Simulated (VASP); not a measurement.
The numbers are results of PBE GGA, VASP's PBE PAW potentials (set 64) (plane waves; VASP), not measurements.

Input for VASP

### POSCAR
```
Li2Se
1
    0.0000000000     2.9325950000     2.9325950000
    2.9325950000     0.0000000000     2.9325950000
    2.9325950000     2.9325950000     0.0000000000
Li Se
2 1
Direct
  0.7500000000   0.7500000000   0.7500000000
  0.2500000000   0.2500000000   0.2500000000
  0.0000000000   0.0000000000   0.0000000000
```

File KPOINTS:
```
Automatic mesh
0
Gamma
10 10 10
0 0 0
```

INCAR:
```
# general
SYSTEM   =  Li2Se
PREC     =  Accurate
ENCUT    =  400   # plane-wave cut-off (eV)
LREAL    =  F   # projection in real space or not
LASPH    =  T   # aspherical one-centre terms

# electronic loop
EDIFF    =  1E-6   # SCF stop (eV)
NELM     =  100   # most electronic steps
ALGO     =  Normal   # blocked Davidson
LMAXMIX  =  4   # l cut-off of mixed one-centre charges

# smearing
ISMEAR   =  -1
SIGMA    =  0.05   # width (eV)

# functional
GGA      =  PE

# ions
ISIF     =  2   # forces and stress, cell fixed

# output
LWAVE    =  F
LCHARG   =  F
```

POTCAR, in this order: Li_sv Se (PBE.64 set). Program: vasp_std.

The resulting files:

**OSZICAR**
```
       N       E                     dE             d eps       ncg     rms          rms(c)
DAV:   1     0.335158623311E+02    0.33516E+02   -0.51663E+03   940   0.101E+03
DAV:   2    -0.535692935750E+01   -0.38873E+02   -0.36838E+02  1096   0.174E+02
DAV:   3    -0.111632709335E+02   -0.58063E+01   -0.57910E+01  1772   0.520E+01
DAV:   4    -0.113360051394E+02   -0.17273E+00   -0.17267E+00  1244   0.107E+01
DAV:   5    -0.113388800284E+02   -0.28749E-02   -0.28748E-02  1500   0.122E+00    0.293E+00
DAV:   6    -0.111561661966E+02    0.18271E+00   -0.31058E-01  1012   0.252E+00    0.185E+00
DAV:   7    -0.111422800779E+02    0.13886E-01   -0.15868E-01  1208   0.199E+00    0.759E-01
DAV:   8    -0.111496397719E+02   -0.73597E-02   -0.21429E-02  1166   0.106E+00    0.200E-01
DAV:   9    -0.111497371324E+02   -0.97361E-04   -0.12630E-03  1308   0.218E-01    0.857E-02
DAV:  10    -0.111500336626E+02   -0.29653E-03   -0.50998E-04  1006   0.150E-01    0.361E-02
DAV:  11    -0.111500350475E+02   -0.13849E-05   -0.23940E-05  1306   0.387E-02    0.890E-03
DAV:  12    -0.111500372905E+02   -0.22430E-05   -0.57334E-06  1028   0.177E-02    0.418E-03
DAV:  13    -0.111500374074E+02   -0.11684E-06   -0.28654E-07   798   0.467E-03
   1 F= -.11150037E+02 E0= -.11150037E+02  d E =-.170775E-10
```

### OUTCAR
```
------------------------ aborting loop because EDIFF is reached ----------------------------------------
  FORCE on cell =-STRESS in cart. coord.  units (eV):
  Direction    XX          YY          ZZ          XY          YZ          ZX
  --------------------------------------------------------------------------------------
  Total        0.2072410      0.2072410      0.2072410      0.0000000      0.0000000      0.0000000
  in kB        6.5826374      6.5826374      6.5826374      0.0000000      0.0000000      0.0000000
  external PRESSURE =       6.5826374 kB  Pullay stress =       0.0000000 kB
  volume of cell :       50.44
      direct lattice vectors                 reciprocal lattice vectors
     0.000000000  2.932595000  2.932595000    -0.170497460  0.170497460  0.170497460
     2.932595000  0.000000000  2.932595000     0.170497460 -0.170497460  0.170497460
     2.932595000  2.932595000  0.000000000     0.170497460  0.170497460 -0.170497460
 POSITION                                       TOTAL-FORCE (eV/Angst)
 -----------------------------------------------------------------------------------
      4.39889      4.39889      4.39889         0.000000     -0.000000      0.000000
      1.46630      1.46630      1.46630         0.000000      0.000000      0.000000
      0.00000      0.00000      0.00000        -0.000000     -0.000000     -0.000000
 -----------------------------------------------------------------------------------
    total drift:                                0.000000      0.000000      0.000000
  FREE ENERGIE OF THE ION-ELECTRON SYSTEM (eV)
  ---------------------------------------------------
  free  energy   TOTEN  =       -11.1500374074 eV

  energy  without entropy=      -11.1500374073  energy(sigma->0) =      -11.15003741
```
(Selected blocks of OUTCAR.)

At this cut-off the stress carries a Pulay error, which pulls relaxed volumes low.

The structure comes from a computed database's Li2Se entry; how it stands against other phases isn't given here. The cell was not relaxed at this level.
